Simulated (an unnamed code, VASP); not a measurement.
**ScAs in two plane-wave programs**

Aim: how closely do two programs agree when they are given the same cell, functional and k mesh? The cell is generated by rule, not measured, and may not be a known phase. The cell is taken from a series of runs on this material, whose earlier steps may have relaxed, scaled, displaced or heated it; both programs get it as it stands.

Calculated with the unnamed code; plane waves, with VASP 6.6.1 beside it; PBE.

The structure was built from a prototype and need not be the compound's stable phase.

### 1. The structure

Symmetry: P6_3/mmc, No. 194, hexagonal system. Conventional cell: a = 3.999 Å, b = 3.999 Å, c = 5.913 Å, α = 90.00°, β = 90.00°, γ = 120.00°. Nearest to Sc lie 6 As at 2.74 Å. Nearest to As lie 6 Sc at 2.74 Å and 2 As at 2.96 Å. Farther neighbours are not listed.

Structure file:

```cif
data_structure
_symmetry_space_group_name_H-M 'P6_3/mmc'
_symmetry_Int_Tables_number 194
_cell_length_a 3.9989
_cell_length_b 3.9989
_cell_length_c 5.9126
_cell_angle_alpha 90.000
_cell_angle_beta 90.000
_cell_angle_gamma 120.000
_cell_volume 81.88
loop_
_atom_site_label
_atom_site_type_symbol
_atom_site_symmetry_multiplicity
_atom_site_Wyckoff_symbol
_atom_site_fract_x
_atom_site_fract_y
_atom_site_fract_z
_atom_site_occupancy
Sc1 Sc 2 d 0.33333 0.66667 0.75000 1
As1 As 2 a 0.00000 0.00000 0.00000 1
```

### 2. The unnamed code: relaxation of cell and atoms, PBE

The unnamed code runs on its PAW soft_1 files.

The relaxed volume is the usual yardstick between codes: in a stiff, nearly cubic crystal its relative difference is about their pressure difference at one cell divided by the bulk modulus.

Input file input.yaml:

```yaml
crystal:
  lattice:
    - [3.998923714, 0.0, 0.0]
    - [-1.999461857, 3.4631695241, 0.0]
    - [0.0, 0.0, 5.9126461155]
  atoms:
    - { symbol: Sc, position: [0.3333333333, 0.6666666667, 0.75] }
    - { symbol: Sc, position: [0.6666666667, 0.3333333333, 0.25] }
    - { symbol: As, position: [0.0, 0.0, 0.0] }
    - { symbol: As, position: [0.0, 0.0, 0.5] }
kpoints:
  mp_grid: { grid: [12, 12, 8] }
hamiltonian:
  xc: pbe
  pseudopotentials: { kind: paw, paw: { folder: soft_1 } }
scf:
  occupations: { method: methfessel_paxton, width: 0.2 }
output:
  forces: true
  stress: true
  eigenvalues: true
relax:
  adjacent_minimum: "off"
  f_tol: 0.001
  max_steps: 60
  cell: { stress_tol: 0.01 }
```

On the command line:

```
$ dft run input.yaml --threads 4 --pin off --max-ram 10240MiB --backend cpu --events-out ev --progress --plain --runs-dir out
```

Numbers of over 12 decimals in the logs are rounded to 6 here.

The log of the run:

```text
Engine: dft, aarch64-unknown-linux-gnu
Pseudopotentials: kind: paw
Pseudopotential: Sc, paw, valence charge 11, recommended cutoff 420 eV (normal), soft_1/Sc.paw
Pseudopotential: As, paw, valence charge 15, recommended cutoff 420 eV (normal), soft_1/As.paw
Functional definition: PBE
  parameter kappa = 0.804
  parameter beta = 0.066725
  exchange = pbe_x(kappa = kappa, mu = beta*pi^2/3)
  correlation = pbe_c(beta = beta)
Crystal: 4 atoms, lattice volume = 81.884 Å³
Basis set: ecut = 420 eV, 1615 PW (Γ), exchange–correlation on 54×54×80 points (8 copies of the dense FFT grid, shifted against one another)
Bands: 32, of which v1, the nominal top of the filled ones, is band 26 counted from 1 (25 counted from 0)
Symmetry: 24 space group operations
Space group: P63/mmc (ITA 194), of the structure as read, at distance tolerance 4.3e-5 Å
k-points: 95 of 1152
Non-local potential: Sc, projectors of the file, l = 0: 3, l = 1: 2, l = 2: 3, l = 3: 1
Non-local potential: As, projectors of the file, l = 0: 2, l = 1: 2, l = 2: 3, l = 3: 1
PAW form: soft (Blöchl's): semilocal exchange-correlation on the pseudo side does not see the compensation charge
PAW one-centre angular grid: Sc, 590 points (default); XC on 64 Gauss nodes
PAW one-centre angular grid: As, 590 points (default); XC on 64 Gauss nodes
Initial density: superposition of atomic densities (chi_scale 0.1, normalization cell, long waves kept (reshape's long-wave potential 0.00 eV rms))
Initial wavefunctions: pseudopotential atomic-orbital guess
Functional: x = pbe(κ = 0.804, μ = 0.219515), c = pbe(β = 0.066725)
SCF iter   1: F=—  HF=-13989.276108 eV  |F-HF|=—  |Δ(HF+E_count)|=         —  Δρ=4.29e-2  dr2=2.01e0  ethr=3.10e-3  ⟨swp⟩=5.0  Hψ=9834  notcnv=0
preconditioner: auto → Kerker (q_TF=auto, 2.529 Å⁻¹)  [metal: Δε(μ)=0.031 eV  Ē_g=6.146 eV  σ=0.200 eV  W_gap=0.13  n_scr=22 (ndim 8)  ℏωp=16.4 eV  f_vac=0.000  D(μ)=0.81/eV (n_scr^D=2)]
SCF iter   2: F=—  HF=-13988.854761 eV  |F-HF|=—  |Δ(HF+E_count)|=   4.21e-1  S|Δr|=    0.00e0  Δρ=2.09e-2  dr2=3.91e-1  ethr=3.10e-3  ⟨swp⟩=2.1  Hψ=4269  notcnv=0  defer=36
SCF iter   3: F=—  HF=-13988.767298 eV  |F-HF|=—  |Δ(HF+E_count)|=   8.75e-2  S|Δr|=    0.00e0  Δρ=6.75e-3  dr2=3.41e-2  ethr=7.53e-4  ⟨swp⟩=2.6  Hψ=5819  notcnv=0  defer=36
SCF iter   4: F=—  HF=-13988.763244 eV  |F-HF|=—  |Δ(HF+E_count)|=   4.05e-3  S|Δr|=    0.00e0  Δρ=2.15e-3  dr2=6.65e-3  ethr=6.56e-5  ⟨swp⟩=2.0  Hψ=5603  notcnv=0  defer=36
SCF iter   5: F=—  HF=-13988.762810 eV  |F-HF|=—  |Δ(HF+E_count)|=   4.34e-4  S|Δr|=    0.00e0  Δρ=1.03e-3  dr2=1.67e-3  ethr=1.28e-5  ⟨swp⟩=2.0  Hψ=4587  notcnv=0  defer=36
SCF iter   6: F=—  HF=-13988.762787 eV  |F-HF|=—  |Δ(HF+E_count)|=   2.33e-5  S|Δr|=    0.00e0  Δρ=2.62e-4  dr2=9.33e-5  ethr=3.21e-6  ⟨swp⟩=2.0  Hψ=3674  notcnv=0  defer=36
SCF iter   7: F=—  HF=-13988.762792 eV  |F-HF|=—  |Δ(HF+E_count)|=   5.21e-6  S|Δr|=    0.00e0  Δρ=6.31e-5  dr2=2.32e-6  ethr=1.79e-7  ⟨swp⟩=2.0  Hψ=5323  notcnv=0  defer=35
SCF iter   8: F=—  HF=-13988.762794 eV  |F-HF|=—  |Δ(HF+E_count)|=   1.59e-6  S|Δr|=    0.00e0  Δρ=1.13e-5  dr2=1.31e-7  ethr=4.46e-9  ⟨swp⟩=3.0  Hψ=5790  notcnv=0  defer=35
SCF iter   9: F=-13988.762794 eV  HF=-13988.762794 eV  |F-HF|=4.26e-9  |Δ(HF+E_count)|=   4.79e-8  S|Δr|=    0.00e0  Δρ=1.65e-6  dr2=3.90e-9  ethr=1.92e-10  ⟨swp⟩=6.1  Hψ=10443  notcnv=0
SCF 1 converged in 9 iterations: F = -13988.762794 eV  dr2 = 3.90e-9
  greatest PAW one-centre occupation: 0.999 electrons in one spin orbital (limit 2), on the As atom at site 3 (counted from 0), in its partial waves of l = 2
relax step   1: F+E_penalty+E_count = -13988.76279381 eV  Δ(F+E_penalty+E_count) = +0.000e0 eV  max|allowed force component| = 1.018e-16 eV/Å  Δτ_max = 0.0000 Å  P = +0.087 GPa  Ω = 81.884 Å³  (9 SCF iters, dr2 threshold 1.00e-7 eV, accepted)
[...]
relax step   3: F+E_penalty+E_count = -13988.76583746 eV  Δ(F+E_penalty+E_count) = -4.300e-4 eV  max|allowed force component| = 1.110e-16 eV/Å  Δτ_max = 0.0000 Å  P = -0.047 GPa  Ω = 82.101 Å³  energy of the carried Pulay correction = -2.898e-5 eV  (5 SCF iters, dr2 threshold 1.59e-7 eV, accepted)
[...]
relax step   4: F+E_penalty+E_count = -13988.76584920 eV  Δ(F+E_penalty+E_count) = -1.174e-5 eV  max|allowed force component| = 1.850e-16 eV/Å  Δτ_max = 0.0000 Å  P = +0.001 GPa  Ω = 82.053 Å³  energy of the carried Pulay correction = -2.429e-5 eV  (4 SCF iters, dr2 threshold 6.29e-9 eV, accepted)
[...]
relax step   5: F+E_penalty+E_count = -13988.76587769 eV  Δ(F+E_penalty+E_count) = -2.849e-5 eV  max|allowed force component| = 2.220e-16 eV/Å  Δτ_max = 0.0000 Å  P = +0.002 GPa  Ω = 82.053 Å³  stress off target by 2.99e-3 GPa  SCF on the basis re-selected at this cell (its energy is not comparable with the rows above)  (6 SCF iters)
basis re-selected at this cell: Δ(F+E_penalty+E_count) = -2.849e-5 eV, ΔP = +0.000 GPa vs the last step (what re-selecting the basis moved, of the pressure what is left beyond the Pulay correction that the steps carried, after the strain that the cell walked since its last selection, with what the two solves' SCF thresholds leave and, on support functions, any second-order correction that the steps lacked; it is no m [...]
SCF converged after 6 iterations
Stability not checked: this state was not tested for a lower state beside it, because cold or Methfessel-Paxton smearing, or corrected tetrahedra, fill the levels in a way that the test cannot read (fill_not_monotonic; see scf.lower_state_search)
Free energy (F): -13988.765878 eV
Harris-Foulkes:  -13988.765878 eV  (|F-HF|=0.00e0)
Internal energy: -13988.770803 eV  (E = F + TS)
E sigma→0 (E₀):  -13988.767109 eV
Entropy (-TS):   0.004925 eV (1.231 meV/atom)
Fermi energy:    11.409292 eV
--- Per-component energies (eV) ---
  E_band       = -745.868529
  E_kinetic    = 614.591420
  E_local      = -5503.572385  (includes V_loc(G=0)·N_el)
  E_nonlocal   = -502.269285
  E_hartree    = 2789.327180
  E_xc         = -315.625464
  E_vxc        = -362.808132  (∫ρ·V_xc dr)
  E_paw        = -6008.296168  (= ΣΔE_a)
  E_vpaw       = -570.464584  (= ΣTr[D̂ρ^β])
  E_aug_tail   = 0.000064  (compensation charges beyond the density's cutoff)
  E_ewald      = -5062.926165
  E_smearing   = 0.004925  (= −TS)
  E_closure    = -0.000000  (closes the sum)
  Σ components = -13988.765878   (vs F -13988.765878, Δ=0.00e0)
--- Forces (eV/Å), atoms counted from 1 ---
  atom   1  Sc     0.00000000     0.00000000     0.00000000
  atom   2  Sc     0.00000000    -0.00000000     0.00000000
  atom   3  As     0.00000000     0.00000000     0.00000000
  atom   4  As     0.00000000    -0.00000000     0.00000000
  max |Σ_I F_I| component: 1.85e-17 eV/Å
--- Stress (GPa, compression-positive) ---
        0.000921       0.000000       0.000000
        0.000000       0.000921       0.000000
        0.000000       0.000000       0.002987
  P = ⅓ Tr σ = 0.0016 GPa (0.016 kbar)
--- Band table (eV; the first three rows and the last of 95) ---
  k-point 0: bands = [... 22 lower, 8.5995, 10.3229, 10.3229, 11.7217, 11.8489, 11.8489, 11.9637, 11.9637, ... 2 higher]
  k-point 1: bands = [... 22 lower, 8.6323, 10.1501, 10.1501, 11.5616, 12.0290, 12.0290, 12.0570, 12.0570, ... 2 higher]
  k-point 2: bands = [... 22 lower, 8.7319, 9.8020, 9.8020, 10.8581, 12.2165, 12.2165, 12.4798, 12.4798, ... 2 higher]
  k-point 94: bands = [... 22 lower, 7.8350, 7.8350, 9.0151, 9.0151, 12.3940, 12.3940, 12.7621, 12.7621, ... 2 higher]
--- Relaxed structure (4 steps of the walk, 4 accepted, 1 SCFs on fresh bases) ---
  F+E_penalty+E_count = -13988.76587769 eV   max|allowed force component| = 2.220e-16 eV/Å   (the final SCF, on the basis selected at the relaxed cell)
  cell:  # Å, volume = 82.0529 Å³
    - [3.981939, 0.0, 0.0]
    - [-1.990969, 3.448460, 0.0]
    - [0.0, 0.0, 5.975502]
  atoms:
    - { symbol: Sc, position: [0.333333, 0.666667, 0.75] }
    - { symbol: Sc, position: [0.666667, 0.333333, 0.250000] }
    - { symbol: As, position: [0, 0, 0] }
    - { symbol: As, position: [0, 0, 0.500000] }
```

Elapsed: 13 s, on 4 threads of Arm Neoverse V2, shared host; peak memory 0.52 GiB.

The column dr2 measures how far the density is from self-consistency, as an energy; F and HF (Harris–Foulkes) agree once it is small.

### 3. VASP: relaxation of cell and atoms, PBE

The same cell, functional, mesh and smearing now go to VASP, with its own data sets.

Lines of VASP's logs that name or quote its potential files are left out.

Input file INCAR:

```
SYSTEM = ScAs
PREC = Accurate
ENCUT = 500
EDIFF = 1E-07
NELM = 120
ISMEAR = 1
SIGMA = 0.2
LREAL = .FALSE.
ALGO = Normal
GGA = PE
NBANDS = 22
LASPH = .TRUE.
LORBIT = 11
LWAVE = .FALSE.
LCHARG = .FALSE.
ISIF = 3
IBRION = 2
NSW = 80
EDIFFG = -0.005
GGA_COMPAT = .FALSE.
NELMIN = 4
KPAR = 2
```

Input file POSCAR:

```
ScAs
1.0
    3.9989240000      0.0000000000      0.0000000000
   -1.9994620000      3.4631700000      0.0000000000
    0.0000000000      0.0000000000      5.9126460000
Sc As
2 2
Direct
    0.3333333334      0.6666666668      0.7500000000
    0.6666666668      0.3333333334      0.2500000000
    0.0000000001      0.0000000001      0.0000000000
    0.0000000001      0.0000000001      0.5000000000
```

Input file KPOINTS:

```
Automatic mesh
0
Gamma
12 12 8
0 0 0
```

The projector-augmented-wave data sets are Sc_sv and As (PBE family, release 64).

On the command line:

```
$ mpirun -np 2 vasp_std
```

The log of the run:

```text
[banner, memory and clock lines left out]
running    2 mpi-ranks, on    1 nodes
 distrk:  each k-point on    1 cores,    2 groups
 distr:  one band on    1 cores,    1 groups

 POSCAR found type information on POSCAR ScAs
 POSCAR found :  2 types and       4 ions
 LDA part: xc-table for (Slater+PW92), standard interpolation
 POSCAR, INCAR and KPOINTS ok, starting setup
 FFT: planning ... GRIDC
 FFT: planning ... GRID_SOFT
 FFT: planning ... GRID
 WAVECAR not read
 entering main loop
       N       E                     dE             d eps       ncg     rms          rms(c)
DAV:   1     0.453019966631E+03    0.45302E+03   -0.14421E+04  4180   0.141E+03
DAV:   2     0.956230017231E+01   -0.44346E+03   -0.43337E+03  5636   0.563E+02
DAV:   3    -0.284458124769E+02   -0.38008E+02   -0.36467E+02  6990   0.182E+02
DAV:   4    -0.298060895317E+02   -0.13603E+01   -0.13193E+01  6840   0.271E+01
DAV:   5    -0.298277911610E+02   -0.21702E-01   -0.21621E-01  6550   0.386E+00    0.114E+01
DAV:   6    -0.267109997594E+02    0.31168E+01   -0.12105E+01  6400   0.312E+01    0.345E+00
DAV:   7    -0.266816731112E+02    0.29327E-01   -0.38604E-01  7052   0.499E+00    0.187E+00
DAV:   8    -0.266652454179E+02    0.16428E-01   -0.50143E-02  5698   0.203E+00    0.335E-01
DAV:   9    -0.266641619191E+02    0.10835E-02   -0.85598E-03  6854   0.949E-01    0.177E-01
DAV:  10    -0.266643246628E+02   -0.16274E-03   -0.11109E-03  6708   0.350E-01    0.892E-02
DAV:  11    -0.266642610763E+02    0.63586E-04   -0.25483E-04  6326   0.165E-01    0.160E-02
DAV:  12    -0.266642550447E+02    0.60317E-05   -0.29569E-05  6638   0.553E-02    0.355E-03
DAV:  13    -0.266642538952E+02    0.11495E-05   -0.12181E-06  6414   0.925E-03    0.276E-03
DAV:  14    -0.266642545367E+02   -0.64148E-06   -0.39677E-07  5244   0.591E-03    0.872E-04
DAV:  15    -0.266642545997E+02   -0.63050E-07   -0.28715E-08  3446   0.257E-03
   1 F= -.26664255E+02 E0= -.26665946E+02  d E =-.266643E+02
[...]
2 F= -.26666721E+02 E0= -.26668371E+02  d E =-.246590E-02
[...]
3 F= -.26666890E+02 E0= -.26668544E+02  d E =-.263522E-02
[...]
4 F= -.26667572E+02 E0= -.26669212E+02  d E =-.682644E-03
 trial-energy change:   -0.000683  1 .order   -0.000665   -0.001516    0.000186
 step:   0.9584(harm=  0.9522)  dis= 0.00000  next Energy=   -26.667582 (dE=-0.692E-03)
 bond charge predicted
       N       E                     dE             d eps       ncg     rms          rms(c)
DAV:   1    -0.266676227903E+02   -0.50324E-04   -0.31774E-03  5716   0.938E-01    0.534E-02
DAV:   2    -0.266675961505E+02    0.26640E-04   -0.29276E-04  6642   0.259E-01    0.244E-02
DAV:   3    -0.266675840214E+02    0.12129E-04   -0.17063E-05  7076   0.487E-02    0.928E-03
DAV:   4    -0.266675821818E+02    0.18395E-05   -0.31479E-06  7612   0.171E-02    0.286E-03
DAV:   5    -0.266675818030E+02    0.37886E-06   -0.51392E-07  5334   0.674E-03    0.113E-03
DAV:   6    -0.266675817668E+02    0.36200E-07   -0.88363E-08  3330   0.493E-03
   5 F= -.26667582E+02 E0= -.26669222E+02  d E =-.691948E-03
 curvature:  -0.65 expect dE=-0.221E-07 dE for cont linesearch -0.217E-07
 trial: gam= 0.00000 g(F)=  0.158E-45 g(S)=  0.341E-07 ort =-0.806E-05 (trialstep = 0.105E+01)
 search vector abs. value=  0.342E-07
 reached required accuracy - stopping structural energy minimisation
```

Parts of OUTCAR (step 3):

```text
ion  position               nearest neighbor table
   1  0.333  0.667  0.750-   3 2.74   4 2.74   3 2.74   4 2.74   3 2.74   4 2.74
   2  0.667  0.333  0.250-   3 2.74   4 2.74   3 2.74   4 2.74   3 2.74   4 2.74
   3  0.000  0.000  0.000-   1 2.74   2 2.74   2 2.74   1 2.74   1 2.74   2 2.74
   4  0.000  0.000  0.500-   1 2.74   2 2.74   2 2.74   1 2.74   1 2.74   2 2.74

  LATTYP: Found a hexagonal cell.
 ALAT       =     3.9989240000
 C/A-ratio  =     1.4785592324

 Subroutine GETGRP returns: Found 24 space group operations
 (whereof 12 operations were pure point group operations)

The static configuration has the point symmetry D_3d.
 The point group associated with its full space group is D_6h.

 Found     95 irreducible k-points:

   k-points           NKPTS =     95   k-points in BZ     NKDIM =     95   number of bands    NBANDS=     22

   dimension x,y,z NGX =    30 NGY =   30 NGZ =   48
   dimension x,y,z NGXF=    60 NGYF=   60 NGZF=   96

   ENCUT  =  500.0 eV  36.75 Ry    6.06 a.u.   7.29  7.29 10.78*2*pi/ulx,y,z

   NELECT =      32.0000    total number of electrons

 k-points in reciprocal lattice and weights: Automatic mesh
   0.00000000  0.00000000  0.00000000       0.001
   0.08333333  0.00000000  0.00000000       0.005
   0.16666667  0.00000000  0.00000000       0.005
   0.25000000  0.00000000  0.00000000       0.005
   0.33333333  0.00000000  0.00000000       0.005
   0.41666667  0.00000000  0.00000000       0.005
   0.50000000  0.00000000  0.00000000       0.003
   0.08333333  0.08333333  0.00000000       0.005
   0.16666667  0.08333333  0.00000000       0.010
[...]
0.33333333  0.25000000  0.50000000       0.010
   0.33333333  0.33333333  0.50000000       0.002

 average (electrostatic) potential at core
       1 -45.9927       2 -45.9927       3 -49.1114       4 -49.1114

 E-fermi :   5.6181

 k-point     1 :       0.0000    0.0000    0.0000
  band No.  band energies     occupation
    ...
     11      -0.5273      2.00000
     12       2.8134      2.00000
     13       2.8134      2.00000
     14       4.5412      2.00000
     15       4.5412      2.00000
     16       5.9295     -0.05013
     17       6.0539     -0.00861
     18       6.0539     -0.00861
     19       6.1682     -0.00070
     20       6.1682     -0.00070
    ...

 k-point     2 :       0.0833    0.0000    0.0000
  band No.  band energies     occupation
    ...
     11      -0.4642      2.00000
     12       2.5299      2.00000
     13       2.8394      2.00000
     14       4.2981      2.00000
     15       4.3456      2.00000
     16       5.8436     -0.06759
     17       6.1141     -0.00253
     18       6.1228     -0.00209
     19       6.2754     -0.00003
     20       6.3734     -0.00000
    ...

 k-point     3 :       0.1667    0.0000    0.0000
  band No.  band energies     occupation
    ...
     12       1.9037      2.00000
     13       2.9123      2.00000
     14       3.7632      2.00000
     15       3.9564      2.00000
     16       5.4200      2.04822
     17       6.3224     -0.00001
     18       6.4520     -0.00000
     19       6.4688     -0.00000
     20       6.7744     -0.00000
     21       7.9555     -0.00000
    ...

  Total        0.0009664      0.0009664     -0.0009784      0.0000000      0.0000000     -0.0000000
  in kB        0.0188109      0.0188109     -0.0190450      0.0000000      0.0000000     -0.0000000
  external PRESSURE =       0.0061923 kB  Pullay stress =       0.0000000 kB

  energy-cutoff  :      500.00
  volume of cell :       82.31
      direct lattice vectors                 reciprocal lattice vectors
     3.986334236  0.000000000  0.000000000     0.250857038  0.144832369 -0.000000000
    -1.993167118  3.452266942 -0.000000000    -0.000000000  0.289664738 -0.000000000
     0.000000000  0.000000000  5.980819082    -0.000000000  0.000000000  0.167201179

 POSITION                                       TOTAL-FORCE (eV/Angst)
 -----------------------------------------------------------------------------------
      0.00000      2.30151      4.48561         0.000000      0.000000      0.000000
      1.99317      1.15076      1.49520        -0.000000     -0.000000     -0.000000
      0.00000      0.00000      0.00000         0.000000     -0.000000      0.000000
      0.00000      0.00000      2.99041         0.000000      0.000000      0.000000
 -----------------------------------------------------------------------------------
    total drift:                               -0.000000     -0.000000      0.000000

  FREE ENERGIE OF THE ION-ELECTRON SYSTEM (eV)
  ---------------------------------------------------
  free  energy   TOTEN  =       -26.6675817668 eV

  energy  without entropy=      -26.6725015572  energy(sigma->0) =      -26.66922170

 reached required accuracy - stopping structural energy minimisation

 total charge
# of ion       s       p       d       tot
------------------------------------------
    1        2.167   6.125   1.125   9.418
    2        2.167   6.125   1.125   9.418
    3        1.219   1.609   0.033   2.862
    4        1.219   1.609   0.033   2.862
--------------------------------------------------
tot          6.773  15.469   2.317  24.559

[... 3 further parts left out ...]
```

CONTCAR:

```
ScAs
   1.00000000000000
     3.9863342357847431    0.0000000000000000    0.0000000000000000
    -1.9931671178923716    3.4522669422077050   -0.0000000000000000
     0.0000000000000000    0.0000000000000000    5.9808190824732401
  Sc              As
     2     2
Direct
     0.3333333333999988    0.6666666667999976    0.7500000000000000
     0.6666666667999976    0.3333333333999988    0.2500000000000000
     0.0000000001000018    0.0000000001000018    0.0000000000000000
     0.0000000001000018    0.0000000001000018    0.5000000000000000
```

### 4. Comparison

Known differences besides the potentials themselves: the data sets hold 52 valence electrons in the unnamed code (on its PAW soft_1 files) and 32 in VASP; the cutoff is 420 eV in the unnamed code and 500 eV in VASP; the unnamed code adds a Pulay correction to the stress that steers its cell, VASP none. Total energies have different zeros and are not compared.

The two programs side by side:

| quantity | unnamed code | VASP | difference |
| --- | --- | --- | --- |
| volume (Å³) | 82.05 | 82.31 | -0.31 % |
| edge a after relaxation, in the typed setting (Å) | 3.982 | 3.986 | -0.11 % |
| edge c after relaxation, in the typed setting (Å) | 5.976 | 5.981 | -0.09 % |

### 5. Outcome

| Item | Value |
| --- | --- |
| difference in volume (relaxation of cell and atoms, PBE) | -0.31 % |

**Reading.** The difference in volume is -0.31 % (relaxation of cell and atoms, PBE), within the 1.2 % picked in this series as the mark of a large difference, as far as the stopping tolerances let one tell. The data sets hold unlike numbers of valence electrons (52 in the unnamed code and 32 in VASP), so part of the differences may come from the potentials. Such differences can come from data sets, numerical settings and the points named under the comparisons, not from the functional's error against experiment.

[Lines on the potential files, build, host, timing and source positions are cut from VASP's logs without a mark.]

[Logs are printed without paths, hosts, clocks, repeated set-up lines and the standing remarks that a program may print on its own settings, such as how far it seeks lower states.]

[Hosts, paths, dates, database ids (printed as entryN), source tags and the programs' standing remarks are cut or masked in the printed files.]

[VASP runs that did not converge can be left out without a line of their own.]
